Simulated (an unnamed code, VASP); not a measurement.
# Ti4H (H/Ti(0001)): VASP beside the unnamed code, part 2 of 3

One calculation is typed for both programs; each brings its own data sets. How far apart do they land? The structure shown is the end of the unnamed-code relaxation below.

VASP 6.6.1 and the unnamed code.

So far: The structure; the unnamed code: relaxation, PBE.

### Step 3. VASP: single point, PBE, pair 1

Level of this step: PBE; plane waves and PAW (Ti_sv, H) (VASP).

The same cell, functional, mesh and smearing now go to VASP, with its own data sets.

Lines of VASP's logs that name or quote its potential files are left out.

Input file INCAR:

```
SYSTEM = Ti4H
PREC = Accurate
ENCUT = 400
EDIFF = 1E-06
NELM = 120
ISMEAR = -1
SIGMA = 0.1
LREAL = .FALSE.
ALGO = Normal
GGA = PE
NBANDS = 30
LASPH = .TRUE.
LORBIT = 11
LWAVE = .FALSE.
LCHARG = .FALSE.
ISIF = 2
LDIPOL = .TRUE.
IDIPOL = 3
DIPOL = 0.5 0.5 0.52
LVHAR = .TRUE.
GGA_COMPAT = .FALSE.
NELMDL = -8
KPAR = 4
```

Input file POSCAR:

```
Ti4H
1.0
    2.9500000000      0.0000000000      0.0000000000
    1.4750000000      2.5547749412      0.0000000000
    0.0000000000      0.0000000000     25.9053905263
Ti H
4 1
Direct
    0.6666666666      0.6666666666      0.3474180399
    1.0000000000      1.0000000000      0.4378355148
    0.6666666666      0.6666666666      0.5304405050
    1.0000000000      1.0000000000      0.6163501368
    0.3333333333      0.3333333333      0.6553809940
```

Input file KPOINTS:

```
Automatic mesh
0
Gamma
12 12 1
0 0 0
```

Potentials, in the order of the species: Ti_sv and H (PBE family, release 64).

Run with:

```sh
$ mpirun -np 4 vasp_std
```

Numbers of over 12 decimals in the logs are rounded to 6 here.

Output:

```text
[banner, memory and clock lines left out]
running    4 mpi-ranks, on    1 nodes
 distrk:  each k-point on    1 cores,    4 groups
 distr:  one band on    1 cores,    1 groups

 POSCAR found type information on POSCAR TiH
 POSCAR found :  2 types and       5 ions
 LDA part: xc-table for (Slater+PW92), standard interpolation
 POSCAR, INCAR and KPOINTS ok, starting setup
 FFT: planning ... GRIDC
 FFT: planning ... GRID_SOFT
 FFT: planning ... GRID
 WAVECAR not read
 entering main loop
       N       E                     dE             d eps       ncg     rms          rms(c)
DAV:   1     0.507122126793E+03    0.50712E+03   -0.24516E+04  1476   0.137E+03
DAV:   2     0.369098694014E+02   -0.47021E+03   -0.46092E+03  1206   0.466E+02
DAV:   3    -0.278898604405E+02   -0.64800E+02   -0.63195E+02  1960   0.146E+02
DAV:   4    -0.391221953832E+02   -0.11232E+02   -0.11139E+02  1724   0.520E+01
DAV:   5    -0.400365600279E+02   -0.91436E+00   -0.91336E+00  1824   0.139E+01
DAV:   6    -0.400629755397E+02   -0.26416E-01   -0.26389E-01  1756   0.273E+00
DAV:   7    -0.400637307126E+02   -0.75517E-03   -0.75347E-03  1836   0.398E-01
DAV:   8    -0.400637555962E+02   -0.24884E-04   -0.24834E-04  1612   0.721E-02    0.176E+01
DAV:   9    -0.832807021207E+02   -0.43217E+02   -0.34875E+02  1870   0.840E+01    0.422E+01
DAV:  10    -0.454728620790E+02    0.37808E+02   -0.56330E+02  1672   0.563E+01    0.251E+01
DAV:  11    -0.406925442800E+02    0.47803E+01   -0.21051E+02  1660   0.590E+01    0.184E+01
DAV:  12    -0.357190059580E+02    0.49735E+01   -0.42480E+01  1650   0.304E+01    0.101E+01
DAV:  13    -0.346754313403E+02    0.10436E+01   -0.89514E+00  1544   0.143E+01    0.527E+00
DAV:  14    -0.344598796808E+02    0.21555E+00   -0.11957E+00  1666   0.778E+00    0.451E+00
[...]
DAV:  27    -0.340235752254E+02   -0.21924E-04   -0.35073E-06  1048   0.156E-02    0.729E-03
DAV:  28    -0.340235873352E+02   -0.12110E-04   -0.46470E-06   962   0.132E-02    0.555E-03
DAV:  29    -0.340235965693E+02   -0.92342E-05   -0.76299E-07   778   0.672E-03    0.475E-03
DAV:  30    -0.340236055023E+02   -0.89330E-05   -0.91846E-07   750   0.683E-03    0.340E-03
DAV:  31    -0.340236100331E+02   -0.45307E-05   -0.50007E-07   736   0.466E-03    0.185E-03
DAV:  32    -0.340236147870E+02   -0.47539E-05   -0.43141E-07   768   0.321E-03    0.106E-03
DAV:  33    -0.340236175931E+02   -0.28061E-05   -0.29552E-07   736   0.241E-03    0.340E-04
DAV:  34    -0.340236183085E+02   -0.71539E-06   -0.10492E-07   720   0.141E-03
   1 F= -.34023618E+02 E0= -.33916901E+02  d E =-.213435E+00
```

OUTCAR, selected parts (step 3):

```text
ion  position               nearest neighbor table
   1  0.667  0.667  0.347-   2 2.90   2 2.90   2 2.90
   2  0.000  0.000  0.438-   1 2.90   1 2.90   1 2.90
   3  0.667  0.667  0.530-   4 2.80   4 2.80   4 2.80
   4  0.000  0.000  0.616-   3 2.80   3 2.80   3 2.80
   5  0.333  0.333  0.655-

  LATTYP: Found a hexagonal cell.
 ALAT       =     2.9500000000
 C/A-ratio  =     8.7814883139

 Subroutine GETGRP returns: Found  6 space group operations
 (whereof  6 operations were pure point group operations)

The static configuration has the point symmetry C_3v.

 Found     19 irreducible k-points:

   k-points           NKPTS =     19   k-points in BZ     NKDIM =     19   number of bands    NBANDS=     30

   dimension x,y,z NGX =    20 NGY =   20 NGZ =  180
   dimension x,y,z NGXF=    40 NGYF=   40 NGZF=  360

   ENCUT  =  400.0 eV  29.40 Ry    5.42 a.u.   4.81  4.81 42.25*2*pi/ulx,y,z

   NELECT =      49.0000    total number of electrons

 k-points in reciprocal lattice and weights: Automatic mesh
   0.00000000  0.00000000  0.00000000       0.007
   0.08333333 -0.00000000  0.00000000       0.042
   0.16666667  0.00000000  0.00000000       0.042
   0.25000000  0.00000000  0.00000000       0.042
   0.33333333  0.00000000  0.00000000       0.042
   0.41666667 -0.00000000  0.00000000       0.042
   0.50000000  0.00000000  0.00000000       0.021
   0.16666667  0.08333333  0.00000000       0.042
   0.25000000  0.08333333  0.00000000       0.083
[...]
-0.41666667  0.25000000  0.00000000       0.083
  -0.33333333  0.33333333  0.00000000       0.014

 dipolmoment           0.000000      0.000000      0.000652 electrons x Angstroem

 average (electrostatic) potential at core
       1 -80.6912       2 -80.5128       3 -80.4449       4 -80.7130       5 -36.0951

 E-fermi :   0.3016

 k-point     1 :       0.0000    0.0000    0.0000
  band No.  band energies     occupation
    ...
     18      -5.1853      2.00000
     19      -3.9224      2.00000
     20      -2.6802      2.00000
     21      -0.9412      1.99999
     22       0.1730      1.56666
     23       0.6327      0.07034
     24       0.6949      0.03838
     25       0.9463      0.00317
     26       0.9463      0.00317
     27       1.0178      0.00155
    ...

 k-point     2 :       0.0833   -0.0000    0.0000
  band No.  band energies     occupation
    ...
     18      -5.0095      2.00000
     19      -3.7614      2.00000
     20      -2.5191      2.00000
     21      -0.9295      1.99999
     22       0.1134      1.73553
     23       0.4542      0.35714
     24       0.6153      0.08316
     25       0.7552      0.02120
     26       0.8518      0.00812
     27       1.0259      0.00143
    ...

 k-point     3 :       0.1667    0.0000    0.0000
  band No.  band energies     occupation
    ...
     20      -2.0918      2.00000
     21      -0.9384      1.99999
     22      -0.1724      1.98267
     23       0.1045      1.75534
     24       0.3282      0.86744
     25       0.5351      0.17642
     26       0.6260      0.07502
     27       0.9460      0.00317
     28       1.1608      0.00037
     29       1.2904      0.00010
    ...

  Total       -1.9688574     -1.9688574     -1.8009293      0.0000000      0.0000000      0.0000000
  in kB      -16.1569740    -16.1569740    -14.7789110      0.0000000      0.0000000      0.0000000
  external PRESSURE =     -15.6976197 kB  Pullay stress =       0.0000000 kB

  energy-cutoff  :      400.00
  volume of cell :      195.24
      direct lattice vectors                 reciprocal lattice vectors
     2.950000000  0.000000000  0.000000000     0.338983051 -0.195711956  0.000000000
     1.475000000  2.554774941  0.000000000     0.000000000  0.391423911  0.000000000
     0.000000000  0.000000000 25.905390526     0.000000000  0.000000000  0.038602004

 POSITION                                       TOTAL-FORCE (eV/Angst)
 -----------------------------------------------------------------------------------
      2.95000      1.70318      9.00000         0.000000     -0.000000      0.605914
      0.00000      0.00000     11.34230        -0.000000     -0.000000     -0.600294
      2.95000      1.70318     13.74127         0.000000      0.000000     -0.022965
      0.00000      0.00000     15.96679         0.000000      0.000000      0.002614
      1.47500      0.85159     16.97790        -0.000000      0.000000      0.014733
 -----------------------------------------------------------------------------------
    total drift:                                0.000000      0.000000      0.000065

  FREE ENERGIE OF THE ION-ELECTRON SYSTEM (eV)
  ---------------------------------------------------
  free  energy   TOTEN  =       -34.0236183085 eV

  energy  without entropy=      -33.8101835985  energy(sigma->0) =      -33.91690095

 vacuum level on the upper side and lower side of the slab         4.720         4.704

 total charge
# of ion       s       p       d       tot
------------------------------------------
    1        2.245   6.063   1.871  10.179
    2        2.240   6.116   1.859  10.215
    3        2.247   6.127   1.871  10.245
    4        2.219   6.145   1.846  10.209
    5        0.551   0.007   0.000   0.559
--------------------------------------------------
tot          9.501  24.459   7.447  41.407

[... 3 further parts left out ...]
```

### Step 4. Differences

Known differences besides the potentials themselves: the cutoff is 420 eV in the unnamed code and 400 eV in VASP. Total energies have different zeros and are not compared.

Compared:

| quantity | unnamed code | VASP | difference |
| --- | --- | --- | --- |
| work function, lower of the two faces (eV) | 4.40 | 4.40 | 0.00 |
| work function, higher of the two faces (eV) | 4.41 | 4.42 | 0.00 |

Forces (eV/Å; atoms numbered as in POSCAR):

| atom | unnamed code x, y, z | VASP x, y, z |
| --- | --- | --- |
| Ti1 | 0.000, 0.000, 0.600 | 0.000, 0.000, 0.606 |
| Ti2 | 0.000, 0.000, -0.602 | 0.000, 0.000, -0.600 |
| Ti3 | 0.000, 0.000, -0.016 | 0.000, 0.000, -0.023 |
| Ti4 | 0.000, 0.000, 0.017 | 0.000, 0.000, 0.003 |
| H5 | 0.000, 0.000, 0.001 | 0.000, 0.000, 0.015 |

The forces differ by 5.6 meV/Å r.m.s., which is 2.6 % of the r.m.s. force of 0.220 eV/Å (both taken over all components). Where the cell holds vacuum, a pressure given here is an average over it and none of the material.

### Step 5. The unnamed code: relaxation, PBE

This run makes the geometry at which the two programs are then compared. This pair takes another composition, Ti16H, with 17 atoms.

The structure compared here is the end of the unnamed-code relaxation.

Input file input.yaml:

```yaml
crystal:
  lattice:
    - [5.9, 0.0, 0.0]
    - [2.95, 5.1095498824, 0.0]
    - [0.0, 0.0, 25.9053905263]
  atoms:
    - { symbol: Ti, position: [0.3333333333, 0.3333333333, 0.3474180399] }
    - { symbol: Ti, position: [0.0, 0.0, 0.4378355148] }
    - { symbol: Ti, position: [0.3333333333, 0.3333333333, 0.5308695644] }
    - { symbol: Ti, position: [0.0, 0.0, 0.6145744501] }
    - { symbol: Ti, position: [0.3333333333, 0.8333333333, 0.3474180399] }
    - { symbol: Ti, position: [0.0, 0.5, 0.4378355148] }
    - { symbol: Ti, position: [0.3333333333, 0.8333333333, 0.5308695644] }
    - { symbol: Ti, position: [0.0, 0.5, 0.6145744501] }
    - { symbol: Ti, position: [0.8333333333, 0.3333333333, 0.3474180399] }
    - { symbol: Ti, position: [0.5, 0.0, 0.4378355148] }
    - { symbol: Ti, position: [0.8333333333, 0.3333333333, 0.5308695644] }
    - { symbol: Ti, position: [0.5, 0.0, 0.6145744501] }
    - { symbol: Ti, position: [0.8333333333, 0.8333333333, 0.3474180399] }
    - { symbol: Ti, position: [0.5, 0.5, 0.4378355148] }
    - { symbol: Ti, position: [0.8333333333, 0.8333333333, 0.5308695644] }
    - { symbol: Ti, position: [0.5, 0.5, 0.6145744501] }
    - { symbol: H, position: [0.1666666667, 0.1666666667, 0.6525819601] }
kpoints:
  mp_grid: { grid: [6, 6, 1] }
hamiltonian:
  xc: pbe
  pseudopotentials: { kind: paw, paw: { folder: soft_1 } }
scf:
  occupations: { method: fermi_dirac, width: 0.1 }
  convergence: { dr2_threshold: 1.0e-08 }
efield:
  axis: 3
  dipole_correction: true
  ramp_position: 0.97
  ramp_width: 0.06
relax:
  f_tol: 0.02
  max_steps: 60
  constraints: [{ sites: [0, 1, 4, 5, 8, 9, 12, 13] }]
output:
  dos: { projected: true, e_range: [-8, 4] }
  write_potential: true
  write_density: true
  volumetric_format: npy
  elf: true
```

Run with:

```sh
$ dft run input.yaml --threads 4 --pin off --max-ram 16384MiB --backend cpu --events-out ev --progress --plain --runs-dir out
```

Output:

```text
[...]
Crystal: 17 atoms, lattice volume = 780.953 Å³
Basis set: ecut = 420 eV, 15171 PW (Γ), exchange–correlation on 80×80×360 points (8 copies of the dense FFT grid, shifted against one another)
Bands: 116, of which v1, the nominal top of the filled ones, is band 97 counted from 1 (96 counted from 0)
Symmetry: 6 space group operations
[...]
- { symbol: Ti, position: [0.332584, 0.834833, 0.530639] }
    - { symbol: Ti, position: [0.00168561, 0.496629, 0.615378] }
[...]
- { symbol: Ti, position: [0.833333, 0.833333, 0.347418] }
    - { symbol: Ti, position: [0.500000, 0.5, 0.437836] }
    - { symbol: Ti, position: [0.833333, 0.833333, 0.530467] }
    - { symbol: Ti, position: [0.500000, 0.5, 0.612967] }
    - { symbol: H, position: [0.166667, 0.166667, 0.656367] }
[key lines of the parts left out:]
SCF converged after 8 iterations
Free energy (F): -40004.472329 eV
Fermi energy:    2.068302 eV
Dipole field:    D = 0.004347 V/Å  (p = 0.018760 e·Å, saw-weighted, corrected)
Work function:   Φ+ = 4.3048 eV   Φ− = 4.4174 eV
```

It took 57 s on 4 threads of Arm Neoverse V2, shared host; peak memory 2.2 GiB.

### Step 6. VASP: single point, PBE, pair 2

The same cell, functional, mesh and smearing now go to VASP, with its own data sets.

INCAR, as its differences from that of step 3:

```diff
@@ -1,2 +1,2 @@
-SYSTEM = Ti4H
+SYSTEM = Ti16H
 PREC = Accurate
@@ -10,3 +10,3 @@
 GGA = PE
-NBANDS = 30
+NBANDS = 119
 LASPH = .TRUE.
@@ -18,3 +18,3 @@
 IDIPOL = 3
-DIPOL = 0.5 0.5 0.52
+DIPOL = 0.5 0.5 0.493
 LVHAR = .TRUE.
```

Input file POSCAR:

```
Ti16H
1.0
    5.9000000000      0.0000000000      0.0000000000
    2.9500000000      5.1095498824      0.0000000000
    0.0000000000      0.0000000000     25.9053905263
Ti H
16 1
Direct
    0.3333333334      0.3333333334      0.3474180399
    0.0000000000      0.0000000000      0.4378355148
    0.3325835711      0.3325835711      0.5306393011
    0.0016856080      0.0016856080      0.6153778385
    0.3333333334      0.8333333334      0.3474180399
    0.0000000000      0.5000000000      0.4378355148
    0.3325835711      0.8348328578      0.5306393011
    0.0016856080      0.4966287840      0.6153778385
    0.8333333334      0.3333333334      0.3474180399
    0.5000000000      0.0000000000      0.4378355148
    0.8348328578      0.3325835711      0.5306393011
    0.4966287840      0.0016856080      0.6153778385
    0.8333333334      0.8333333334      0.3474180399
    0.5000000000      0.5000000000      0.4378355148
    0.8333333334      0.8333333334      0.5304665233
    0.5000000000      0.5000000000      0.6129673890
    0.1666666667      0.1666666667      0.6563670394
```

Input file KPOINTS:

```
Automatic mesh
0
Gamma
6 6 1
0 0 0
```

Run with:

```sh
$ mpirun -np 4 vasp_std
```

Output:

```text
[banner, memory and clock lines left out]
running    4 mpi-ranks, on    1 nodes
[...]
|                                                                             |
|               ----> ADVICE to this user running VASP <----                  |
|                                                                             |
|     You have a (more or less) 'large supercell' and for larger cells it     |
|     might be more efficient to use real-space projection operators.         |
|     Therefore, try LREAL= Auto in the INCAR file.                           |
|     Mind: For very accurate calculation, you might also keep the            |
|     reciprocal projection scheme (i.e. LREAL=.FALSE.).                      |
|                                                                             |

 LDA part: xc-table for (Slater+PW92), standard interpolation
 POSCAR, INCAR and KPOINTS ok, starting setup
[...]
entering main loop
       N       E                     dE             d eps       ncg     rms          rms(c)
DAV:   1     0.225794652694E+04    0.22579E+04   -0.93803E+04  1994   0.139E+03
DAV:   2     0.199256881030E+03   -0.20587E+04   -0.20119E+04  1757   0.492E+02
DAV:   3    -0.760701394841E+02   -0.27533E+03   -0.26708E+03  2628   0.162E+02
DAV:   4    -0.137057936795E+03   -0.60988E+02   -0.60107E+02  2380   0.603E+01
[...]
DAV:  42    -0.122572930467E+03   -0.28862E-05   -0.23124E-07  1028   0.189E-03    0.109E-03
DAV:  43    -0.122572932130E+03   -0.16630E-05   -0.18435E-07   996   0.113E-03    0.943E-04
DAV:  44    -0.122572932539E+03   -0.40881E-06   -0.98384E-08   980   0.133E-03
   1 F= -.12257293E+03 E0= -.12207982E+03  d E =-.986229E+00
```

Parts of OUTCAR (step 6):

```text
  Total       -7.8957825     -7.8957825     -7.2627779      0.0000000     -0.0000000      0.0000000
  in kB      -16.1987298    -16.1987298    -14.9000781      0.0000000     -0.0000000      0.0000000
  external PRESSURE =     -15.7658459 kB  Pullay stress =       0.0000000 kB

 POSITION                                       TOTAL-FORCE (eV/Angst)
 -----------------------------------------------------------------------------------
      2.95000      1.70318      9.00000         0.011189      0.006460      0.612799
      0.00000      0.00000     11.34230         0.000772      0.000446     -0.595694
      2.94336      1.69935     13.74642        -0.005958     -0.003440     -0.014386
      0.01492      0.00861     15.94160        -0.012108     -0.006991      0.002645
      4.42500      4.25796      9.00000        -0.000000     -0.012920      0.612799
      1.47500      2.55477     11.34230        -0.000000     -0.000891     -0.595694
      4.42500      4.26562     13.74642        -0.000000      0.006879     -0.014386
      1.47500      2.53755     15.94160        -0.000000      0.013981      0.002645
      5.90000      1.70318      9.00000        -0.011189      0.006460      0.612799
      2.95000      0.00000     11.34230        -0.000772      0.000446     -0.595694
      5.90664      1.69935     13.74642         0.005958     -0.003440     -0.014386
      2.93508      0.00861     15.94160         0.012108     -0.006991      0.002645
      7.37500      4.25796      9.00000        -0.000000      0.000000      0.594735
      4.42500      2.55477     11.34230        -0.000000      0.000000     -0.620436
[...]
-----------------------------------------------------------------------------------
    total drift:                                0.000001      0.000000     -0.000806

  FREE ENERGIE OF THE ION-ELECTRON SYSTEM (eV)
  ---------------------------------------------------
  free  energy   TOTEN  =      -122.5729325391 eV

  energy  without entropy=     -121.5867038421  energy(sigma->0) =     -122.07981819

[... 3 further parts left out ...]
[key lines of the parts left out:]
E-fermi :   0.3039
```

### Step 7. Differences

Both answers:

| quantity | unnamed code | VASP | difference |
| --- | --- | --- | --- |
| work function, lower of the two faces (eV) | 4.30 | 4.30 | 0.00 |
| work function, higher of the two faces (eV) | 4.42 | 4.42 | 0.00 |

Forces on 10 of the 17 atoms, those with the largest forces and the largest differences (eV/Å; atoms numbered as in POSCAR):

| atom | unnamed code x, y, z | VASP x, y, z |
| --- | --- | --- |
| Ti1 | 0.011, 0.006, 0.606 | 0.011, 0.006, 0.613 |
| Ti2 | 0.001, 0.000, -0.597 | 0.001, 0.000, -0.596 |
| Ti3 | -0.005, -0.003, -0.005 | -0.006, -0.003, -0.014 |
| Ti5 | 0.000, -0.013, 0.606 | 0.000, -0.013, 0.613 |
| Ti6 | 0.000, -0.001, -0.597 | 0.000, -0.001, -0.596 |
| Ti9 | -0.011, 0.006, 0.606 | -0.011, 0.006, 0.613 |
| Ti10 | -0.001, 0.000, -0.597 | -0.001, 0.000, -0.596 |
| Ti11 | 0.005, -0.003, -0.005 | 0.006, -0.003, -0.014 |
| Ti14 | 0.000, 0.000, -0.622 | 0.000, 0.000, -0.620 |
| H17 | 0.000, 0.000, 0.002 | 0.000, 0.000, 0.016 |

The forces differ by 4.3 meV/Å r.m.s., which is 1.8 % of the r.m.s. force of 0.240 eV/Å (both taken over all components). Where the cell holds vacuum, a pressure given here is an average over it and none of the material.

### Step 8. The unnamed code: relaxation, PBE

This run makes the geometry at which the two programs are then compared. This pair takes another composition, Ti8H, with 18 atoms.

The structure compared here is the end of the unnamed-code relaxation.

input.yaml, as its differences from that of step 5:

```diff
@@ -23,2 +23,3 @@
     - { symbol: H, position: [0.1666666667, 0.1666666667, 0.6525819601] }
+    - { symbol: H, position: [0.6666666667, 0.1666666667, 0.6525819601] }
 kpoints:
```

Run with:

```sh
$ dft run input.yaml --threads 4 --pin off --max-ram 16384MiB --backend cpu --events-out ev --progress --plain --runs-dir out
```

Output:

```text
[...]
Crystal: 18 atoms, lattice volume = 780.953 Å³
Basis set: ecut = 420 eV, 15171 PW (Γ), exchange–correlation on 80×80×360 points (8 copies of the dense FFT grid, shifted against one another)
Bands: 117, of which v1, the nominal top of the filled ones, is band 97 counted from 1 (96 counted from 0)
Symmetry: 4 space group operations
[...]
- { symbol: Ti, position: [0.83333333335, 0.833333, 0.3474180399] }
    - { symbol: Ti, position: [0.500000, 0.5, 0.4378355148] }
    - { symbol: Ti, position: [0.832912, 0.834176, 0.530440] }
    - { symbol: Ti, position: [0.502442, 0.495115, 0.614459] }
    - { symbol: H, position: [0.166627, 0.166746, 0.656028] }
    - { symbol: H, position: [0.666627, 0.166746, 0.656028] }
[key lines of the parts left out:]
SCF converged after 9 iterations
Free energy (F): -40021.447618 eV
Fermi energy:    2.087245 eV
Dipole field:    D = 0.004685 V/Å  (p = 0.020220 e·Å, saw-weighted, corrected)
Work function:   Φ+ = 4.2906 eV   Φ− = 4.4120 eV
```

Wall time 1.9 min (4 threads of Arm Neoverse V2, shared host); peak memory 2.6 GiB.

(Continued in part 3 of 3.)

[Lines on the potential files, build, host, timing and source positions are cut from VASP's logs without a mark.]

[Logs are printed without paths, hosts, clocks, repeated set-up lines and the standing remarks that a program may print on its own settings, such as how far it seeks lower states.]

[Hosts, paths, dates, database ids (printed as entryN), source tags and the programs' standing remarks are cut or masked in the printed files.]

[VASP runs that did not converge can be left out without a line of their own.]
